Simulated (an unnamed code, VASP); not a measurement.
# Cross-check of SrHfO3 between VASP and the unnamed code, part 2 of 2

Wanted: the spread between two codes on one cell, functional and k mesh. The cell is taken from a series of runs on this material, whose earlier steps may have relaxed, scaled, displaced or heated it; both programs get it as it stands.

VASP 6.6.1 and the unnamed code.

So far: The starting structure; the unnamed code: relaxation of cell and atoms, PBEsol.

## (3) VASP: relaxation of cell and atoms, PBEsol

Level of this step: PBEsol; plane waves and PAW (Hf_pv, Sr_sv, O) (VASP).

The same cell, functional, mesh and smearing now go to VASP, with its own data sets.

Lines of VASP's logs that name or quote its potential files are left out.

File INCAR:

```
SYSTEM = SrHfO3
PREC = Accurate
ENCUT = 600
EDIFF = 1E-07
NELM = 120
ISMEAR = -1
SIGMA = 0.02
LREAL = .FALSE.
ALGO = Normal
GGA = PS
NBANDS = 96
LASPH = .TRUE.
LORBIT = 11
LWAVE = .FALSE.
LCHARG = .FALSE.
ISIF = 3
IBRION = 2
NSW = 80
EDIFFG = -0.005
GGA_COMPAT = .FALSE.
NELMIN = 4
EFERMI = MIDGAP
KPAR = 4
```

File POSCAR:

```
SrHfO3
1.0
    4.0900000000      4.0900000000      0.0000000000
   -4.0900000000      4.0900000000      0.0000000000
    0.0000000000      0.0000000000      8.1800000000
Hf Sr O
4 4 12
Direct
    0.5000000000      0.0000000000      0.2500000000
    0.5000000000      0.0000000000      0.7500000000
    0.0000000000      0.5000000000      0.2500000000
    0.0000000000      0.5000000000      0.7500000000
    0.0000000000      0.0000000000      0.0000000000
    0.0000000000      0.0000000000      0.5000000000
    0.5000000000      0.5000000000      0.0000000000
    0.5000000000      0.5000000000      0.5000000000
    0.5000000000      0.0000000000      0.0000000000
    0.2500000000      0.7500000000      0.2500000000
    0.2500000000      0.2500000000      0.2500000000
    0.5000000000      0.0000000000      0.5000000000
    0.2500000000      0.7500000000      0.7500000000
    0.2500000000      0.2500000000      0.7500000000
    0.0000000000      0.5000000000      0.0000000000
    0.7500000000      0.2500000000      0.2500000000
    0.7500000000      0.7500000000      0.2500000000
    0.0000000000      0.5000000000      0.5000000000
    0.7500000000      0.2500000000      0.7500000000
    0.7500000000      0.7500000000      0.7500000000
```

File KPOINTS:

```
Automatic mesh
0
Gamma
5 5 3
0 0 0
```

PAW data sets: Hf_pv, Sr_sv and O (PBE family, release 64).

On the command line:

```sh
$ mpirun -np 4 vasp_std
```

Numbers of over 12 decimals in the logs are rounded to 6 here.

Log:

```text
[banner, memory and clock lines left out]
running    4 mpi-ranks, on    1 nodes
 distrk:  each k-point on    1 cores,    4 groups
 distr:  one band on    1 cores,    1 groups

 POSCAR found type information on POSCAR HfSrO
 POSCAR found :  3 types and      20 ions
|                                                                             |
|               ----> ADVICE to this user running VASP <----                  |
|                                                                             |
|     You have a (more or less) 'large supercell' and for larger cells it     |
|     might be more efficient to use real-space projection operators.         |
|     Therefore, try LREAL= Auto in the INCAR file.                           |
|     Mind: For very accurate calculation, you might also keep the            |
|     reciprocal projection scheme (i.e. LREAL=.FALSE.).                      |
|                                                                             |

|                                                                             |
|               ----> ADVICE to this user running VASP <----                  |
|                                                                             |
|     You enforced a specific xc type in the INCAR file but a different       |
|     [... a line on the potential file left out ...]
|     I HOPE YOU KNOW WHAT YOU ARE DOING!                                     |
|                                                                             |

 LDA part: xc-table for (Slater+PW92), standard interpolation
 POSCAR, INCAR and KPOINTS ok, starting setup
 FFT: planning ... GRIDC
 FFT: planning ... GRID_SOFT
 FFT: planning ... GRID
 WAVECAR not read
 entering main loop
       N       E                     dE             d eps       ncg     rms          rms(c)
DAV:   1     0.109193481458E+04    0.10919E+04   -0.90577E+04  2304   0.175E+03
DAV:   2    -0.119699277393E+03   -0.12116E+04   -0.11717E+04  2840   0.413E+02
DAV:   3    -0.202653364332E+03   -0.82954E+02   -0.82522E+02  2872   0.965E+01
DAV:   4    -0.204968812736E+03   -0.23154E+01   -0.23103E+01  3472   0.146E+01
DAV:   5    -0.205029732761E+03   -0.60920E-01   -0.60900E-01  3168   0.207E+00    0.140E+02
DAV:   6    -0.181099304548E+03    0.23930E+02   -0.12763E+02  2728   0.327E+01    0.117E+02
DAV:   7    -0.180640987439E+03    0.45832E+00   -0.10577E+01  2768   0.110E+01    0.477E+01
DAV:   8    -0.180541007664E+03    0.99980E-01   -0.79305E-01  3120   0.305E+00    0.591E+00
DAV:   9    -0.180522987184E+03    0.18020E-01   -0.13608E-01  2816   0.126E+00    0.415E+00
DAV:  10    -0.180522100458E+03    0.88673E-03   -0.16915E-02  3240   0.413E-01    0.839E-01
DAV:  11    -0.180522301032E+03   -0.20057E-03   -0.15626E-03  2816   0.134E-01    0.109E+00
DAV:  12    -0.180522182188E+03    0.11884E-03   -0.94365E-04  3168   0.115E-01    0.373E-01
DAV:  13    -0.180522196987E+03   -0.14799E-04   -0.13727E-04  3184   0.374E-02    0.192E-01
DAV:  14    -0.180522192429E+03    0.45579E-05   -0.87607E-05  2864   0.296E-02    0.753E-02
DAV:  15    -0.180522192120E+03    0.30855E-06   -0.74388E-06  3096   0.885E-03    0.288E-02
DAV:  16    -0.180522192073E+03    0.47788E-07   -0.30790E-07  2488   0.184E-03
   1 F= -.18052219E+03 E0= -.18052219E+03  d E =-.180522E+03
 curvature:   0.00 expect dE= 0.000E+00 dE for cont linesearch  0.000E+00
 trial: gam= 0.00000 g(F)=  0.186E-57 g(S)=  0.746E-02 ort = 0.000E+00 (trialstep = 0.100E+01)
 search vector abs. value=  0.746E-02
 bond charge predicted
       N       E                     dE             d eps       ncg     rms          rms(c)
DAV:   1    -0.180569540620E+03   -0.47348E-01   -0.11440E+00  2616   0.406E+00    0.402E+00
DAV:   2    -0.180528499248E+03    0.41041E-01   -0.19087E-01  2648   0.138E+00    0.826E-01
DAV:   3    -0.180522310092E+03    0.61892E-02   -0.14353E-02  2720   0.453E-01    0.613E-01
DAV:   4    -0.180521405073E+03    0.90502E-03   -0.46617E-03  3128   0.213E-01    0.605E-01
DAV:   5    -0.180521485144E+03   -0.80072E-04   -0.33427E-04  3296   0.482E-02    0.391E-01
DAV:   6    -0.180521536668E+03   -0.51524E-04   -0.48013E-04  3240   0.559E-02    0.708E-02
DAV:   7    -0.180521536029E+03    0.63927E-06   -0.21183E-05  2712   0.158E-02    0.196E-02
DAV:   8    -0.180521532962E+03    0.30669E-05   -0.46563E-06  3016   0.797E-03    0.692E-03
DAV:   9    -0.180521533012E+03   -0.49473E-07   -0.12323E-06  2872   0.378E-03    0.383E-03
DAV:  10    -0.180521533051E+03   -0.39063E-07   -0.96571E-08  1696   0.967E-04
   2 F= -.18052153E+03 E0= -.18052153E+03  d E =0.659022E-03
 trial-energy change:    0.000659  1 .order    0.000646   -0.007460    0.008753
 step:   0.4590(harm=  0.4601)  dis= 0.00000  next Energy=  -180.523903 (dE=-0.171E-02)
 bond charge predicted
       N       E                     dE             d eps       ncg     rms          rms(c)
DAV:   1    -0.180537929821E+03   -0.16397E-01   -0.33543E-01  2632   0.220E+00    0.216E+00
DAV:   2    -0.180525888206E+03    0.12042E-01   -0.55695E-02  2656   0.744E-01    0.445E-01
DAV:   3    -0.180524072390E+03    0.18158E-02   -0.40573E-03  2728   0.242E-01    0.322E-01
DAV:   4    -0.180523810891E+03    0.26150E-03   -0.14048E-03  3168   0.117E-01    0.319E-01
DAV:   5    -0.180523849678E+03   -0.38787E-04   -0.92510E-05  3248   0.261E-02    0.217E-01
DAV:   6    -0.180523898834E+03   -0.49157E-04   -0.14659E-04  3232   0.307E-02    0.399E-02
DAV:   7    -0.180523899185E+03   -0.35032E-06   -0.76199E-06  2752   0.956E-03    0.121E-02
DAV:   8    -0.180523900156E+03   -0.97128E-06   -0.14045E-06  3000   0.435E-03    0.427E-03
DAV:   9    -0.180523899887E+03    0.26861E-06   -0.40178E-07  2272   0.225E-03    0.147E-03
DAV:  10    -0.180523899876E+03    0.11458E-07   -0.48879E-08  1432   0.722E-04
   3 F= -.18052390E+03 E0= -.18052390E+03  d E =-.170780E-02
 curvature:  -0.23 expect dE=-0.112E-06 dE for cont linesearch -0.111E-06
 trial: gam= 0.00000 g(F)=  0.869E-58 g(S)=  0.486E-06 ort =-0.601E-04 (trialstep = 0.892E+00)
 search vector abs. value=  0.486E-06
 reached required accuracy - stopping structural energy minimisation
```

Parts of OUTCAR (step 3):

```text
ion  position               nearest neighbor table
   1  0.500  0.000  0.250-   9 2.04  10 2.04  11 2.04  12 2.04  16 2.04  17 2.04   7 3.54   8 3.54
                             5 3.54   6 3.54   7 3.54   8 3.54   5 3.54   6 3.54
   2  0.500  0.000  0.750-   9 2.04  12 2.04  13 2.04  14 2.04  19 2.04  20 2.04   7 3.54   8 3.54
                             5 3.54   6 3.54   7 3.54   8 3.54   5 3.54   6 3.54
   3  0.000  0.500  0.250-  10 2.04  11 2.04  15 2.04  16 2.04  17 2.04  18 2.04   7 3.54   8 3.54
                             5 3.54   6 3.54   5 3.54   6 3.54   7 3.54   8 3.54
   4  0.000  0.500  0.750-  13 2.04  14 2.04  15 2.04  18 2.04  19 2.04  20 2.04   7 3.54   8 3.54
                             5 3.54   6 3.54   5 3.54   6 3.54   7 3.54   8 3.54
   5  0.000  0.000  0.000-   9 2.89  10 2.89  11 2.89  13 2.89  14 2.89  15 2.89  16 2.89  17 2.89
                            19 2.89  20 2.89  15 2.89   9 2.89   1 3.54   2 3.54   3 3.54   4 3.54
   6  0.000  0.000  0.500-  10 2.89  11 2.89  12 2.89  13 2.89  14 2.89  16 2.89  17 2.89  18 2.89
                            19 2.89  20 2.89  18 2.89  12 2.89   1 3.54   2 3.54   3 3.54   4 3.54
   7  0.500  0.500  0.000-   9 2.89  10 2.89  11 2.89  13 2.89  14 2.89  15 2.89  16 2.89  17 2.89
                            19 2.89  20 2.89   9 2.89  15 2.89   1 3.54   2 3.54   1 3.54   2 3.54
   8  0.500  0.500  0.500-  10 2.89  11 2.89  12 2.89  13 2.89  14 2.89  16 2.89  17 2.89  18 2.89
                            19 2.89  20 2.89  12 2.89  18 2.89   1 3.54   2 3.54   1 3.54   2 3.54
   9  0.500  0.000  0.000-   1 2.04   2 2.04   5 2.89   7 2.89   7 2.89   5 2.89
  10  0.250  0.750  0.250-   1 2.04   3 2.04   5 2.89   6 2.89   7 2.89   8 2.89
  11  0.250  0.250  0.250-   1 2.04   3 2.04   5 2.89   6 2.89   7 2.89   8 2.89
  12  0.500  0.000  0.500-   1 2.04   2 2.04   6 2.89   8 2.89   8 2.89   6 2.89
  13  0.250  0.750  0.750-   2 2.04   4 2.04   5 2.89   6 2.89   7 2.89   8 2.89
  14  0.250  0.250  0.750-   2 2.04   4 2.04   5 2.89   6 2.89   7 2.89   8 2.89
  15  0.000  0.500  0.000-   3 2.04   4 2.04   5 2.89   7 2.89   5 2.89   7 2.89
  16  0.750  0.250  0.250-   1 2.04   3 2.04   5 2.89   6 2.89   7 2.89   8 2.89
  17  0.750  0.750  0.250-   1 2.04   3 2.04   5 2.89   6 2.89   7 2.89   8 2.89
  18  0.000  0.500  0.500-   3 2.04   4 2.04   6 2.89   8 2.89   6 2.89   8 2.89
  19  0.750  0.250  0.750-   2 2.04   4 2.04   5 2.89   6 2.89   7 2.89   8 2.89
  20  0.750  0.750  0.750-   2 2.04   4 2.04   5 2.89   6 2.89   7 2.89   8 2.89

  LATTYP: Found a simple tetragonal cell.
 ALAT       =     5.7841334701
 C/A-ratio  =     1.4142135624

 Subroutine GETGRP returns: Found 16 space group operations
 (whereof 16 operations were pure point group operations)

The static configuration has the point symmetry D_4h.

 Found     12 irreducible k-points:

   k-points           NKPTS =     12   k-points in BZ     NKDIM =     12   number of bands    NBANDS=     96

   dimension x,y,z NGX =    48 NGY =   48 NGZ =   70
   dimension x,y,z NGXF=    96 NGYF=   96 NGZF=  140

   ENCUT  =  600.0 eV  44.10 Ry    6.64 a.u.  11.55 11.55 16.34*2*pi/ulx,y,z

   NELECT =     152.0000    total number of electrons

 k-points in reciprocal lattice and weights: Automatic mesh
   0.00000000  0.00000000  0.00000000       0.013
   0.20000000  0.00000000  0.00000000       0.053
   0.40000000  0.00000000  0.00000000       0.053
   0.20000000  0.20000000  0.00000000       0.053
   0.40000000  0.20000000  0.00000000       0.107
   0.40000000  0.40000000  0.00000000       0.053
   0.00000000  0.00000000  0.33333333       0.027
   0.20000000  0.00000000  0.33333333       0.107
   0.40000000  0.00000000  0.33333333       0.107
   0.20000000  0.20000000  0.33333333       0.107
   0.40000000  0.20000000  0.33333333       0.213
   0.40000000  0.40000000  0.33333333       0.107

 average (electrostatic) potential at core
       1 -37.2576       2 -37.2576       3 -37.2576       4 -37.2576       5 -36.5673
       6 -36.5673       7 -36.5673       8 -36.5673       9 -70.7433      10 -70.7435
      11 -70.7435      12 -70.7433      13 -70.7435      14 -70.7435      15 -70.7433
      16 -70.7435      17 -70.7435      18 -70.7433      19 -70.7435      20 -70.7435

 E-fermi :   4.2272

 k-point     1 :       0.0000    0.0000    0.0000
  band No.  band energies     occupation
    ...
     72       2.1004      2.00000
     73       2.3047      2.00000
     74       2.3824      2.00000
     75       2.3824      2.00000
     76       2.3824      2.00000
     77       6.0720      0.00000
     78       6.0720      0.00000
     79       6.0721      0.00000
     80       6.6648      0.00000
     81       6.9996      0.00000
    ...

 k-point     2 :       0.2000    0.0000    0.0000
  band No.  band energies     occupation
    ...
     72       2.0207      2.00000
     73       2.1742      2.00000
     74       2.1830      2.00000
     75       2.2278      2.00000
     76       2.3187      2.00000
     77       6.3522      0.00000
     78       6.3944      0.00000
     79       6.5237      0.00000
     80       7.0973      0.00000
     81       7.4401      0.00000
    ...

 k-point     3 :       0.4000    0.0000    0.0000
  band No.  band energies     occupation
    ...
     72       1.7410      2.00000
     73       1.8345      2.00000
     74       1.8694      2.00000
     75       1.8751      2.00000
     76       2.1057      2.00000
     77       7.1108      0.00000
     78       7.1610      0.00000
     79       7.3491      0.00000
     80       7.9734      0.00000
     81       8.0233      0.00000
    ...

  Total       -0.0085542     -0.0085542     -0.0074326      0.0000000      0.0000000      0.0000000
  in kB       -0.0499110     -0.0499110     -0.0433666      0.0000000      0.0000000      0.0000000
  external PRESSURE =      -0.0477295 kB  Pullay stress =       0.0000000 kB

  energy-cutoff  :      600.00
  volume of cell :      274.60
      direct lattice vectors                 reciprocal lattice vectors
     4.094590746  4.094590746  0.000000000     0.122112326  0.122112326  0.000000000
    -4.094590746  4.094590746  0.000000000    -0.122112326  0.122112326  0.000000000
     0.000000000  0.000000000  8.189221556    -0.000000000 -0.000000000  0.122111729

 POSITION                                       TOTAL-FORCE (eV/Angst)
 -----------------------------------------------------------------------------------
      2.04730      2.04730      2.04731         0.000000     -0.000000     -0.000000
      2.04730      2.04730      6.14192         0.000000     -0.000000      0.000000
     -2.04730      2.04730      2.04731        -0.000000     -0.000000     -0.000000
     -2.04730      2.04730      6.14192         0.000000     -0.000000      0.000000
      0.00000      0.00000      0.00000         0.000000     -0.000000     -0.000000
      0.00000      0.00000      4.09461         0.000000     -0.000000      0.000000
      0.00000      4.09459      0.00000         0.000000     -0.000000     -0.000000
      0.00000      4.09459      4.09461        -0.000000     -0.000000      0.000000
      2.04730      2.04730      0.00000         0.000000     -0.000000     -0.000000
     -2.04730      4.09459      2.04731         0.000000      0.000000     -0.000000
      0.00000      2.04730      2.04731        -0.000000      0.000000     -0.000000
      2.04730      2.04730      4.09461         0.000000     -0.000000     -0.000000
     -2.04730      4.09459      6.14192         0.000000      0.000000      0.000000
      0.00000      2.04730      6.14192         0.000000      0.000000      0.000000
     -2.04730      2.04730      0.00000         0.000000     -0.000000      0.000000
      2.04730      4.09459      2.04731        -0.000000     -0.000000     -0.000000
      0.00000      6.14189      2.04731        -0.000000     -0.000000     -0.000000
     -2.04730      2.04730      4.09461        -0.000000     -0.000000     -0.000000
      2.04730      4.09459      6.14192        -0.000000     -0.000000      0.000000
      0.00000      6.14189      6.14192         0.000000      0.000000      0.000000
 -----------------------------------------------------------------------------------
    total drift:                                0.000000      0.000000     -0.000000

  FREE ENERGIE OF THE ION-ELECTRON SYSTEM (eV)
  ---------------------------------------------------
  free  energy   TOTEN  =      -180.5238998760 eV

  energy  without entropy=     -180.5238998760  energy(sigma->0) =     -180.52389988

 reached required accuracy - stopping structural energy minimisation

 total charge
# of ion       s       p       d       tot
------------------------------------------
    1        0.360   6.820   1.619   8.799
    2        0.360   6.820   1.619   8.799
    3        0.360   6.820   1.619   8.799
    4        0.360   6.820   1.619   8.799
    5        1.993   5.743   0.167   7.903
    6        1.993   5.743   0.167   7.903
    7        1.993   5.743   0.167   7.903
    8        1.993   5.743   0.167   7.903
    9        1.551   3.496   0.000   5.047
   10        1.551   3.496   0.000   5.047
   11        1.551   3.496   0.000   5.047
   12        1.551   3.496   0.000   5.047
   13        1.551   3.496   0.000   5.047
   14        1.551   3.496   0.000   5.047
   15        1.551   3.496   0.000   5.047
   16        1.551   3.496   0.000   5.047
   17        1.551   3.496   0.000   5.047
   18        1.551   3.496   0.000   5.047
   19        1.551   3.496   0.000   5.047
   20        1.551   3.496   0.000   5.047
--------------------------------------------------
tot         28.031  92.197   7.142 127.371

[... 3 further parts left out ...]
```

## (4) Side by side

Known differences besides the potentials themselves: the data sets hold 216 valence electrons in the unnamed code (on its PAW soft_1 files) and 152 in VASP; the unnamed code makes its cores anew for this functional, VASP keeps those of its PBE data sets; the unnamed code adds a Pulay correction to the stress that steers its cell, VASP none. Total energies have different zeros and are not compared.

The two programs side by side:

| quantity | unnamed code | VASP | difference |
| --- | --- | --- | --- |
| volume (Å³) | 276.99 | 274.60 | +0.87 % |
| edge a after relaxation, in the typed setting (Å) | 5.807 | 5.791 | +0.29 % |
| edge c after relaxation, in the typed setting (Å) | 8.213 | 8.189 | +0.29 % |

## (5) Summary of results

```
difference in volume (relaxation of cell and atoms, PBEsol) : 0.87 %
```

In words: The difference in volume is 0.87 % (relaxation of cell and atoms, PBEsol), within the 1.2 % picked in this series as the mark of a large difference, as far as the stopping tolerances let one tell. The data sets hold unlike numbers of valence electrons (216 in the unnamed code and 152 in VASP), so part of the differences may come from the potentials. How closely two codes agree says nothing of how well the functional describes the real material.

[Lines on the potential files, build, host, timing and source positions are cut from VASP's logs without a mark.]

[Logs are printed without paths, hosts, clocks, repeated set-up lines and the standing remarks that a program may print on its own settings, such as how far it seeks lower states.]

[Hosts, paths, dates, database ids (printed as entryN), source tags and the programs' standing remarks are cut or masked in the printed files.]

[VASP runs that did not converge can be left out without a line of their own.]
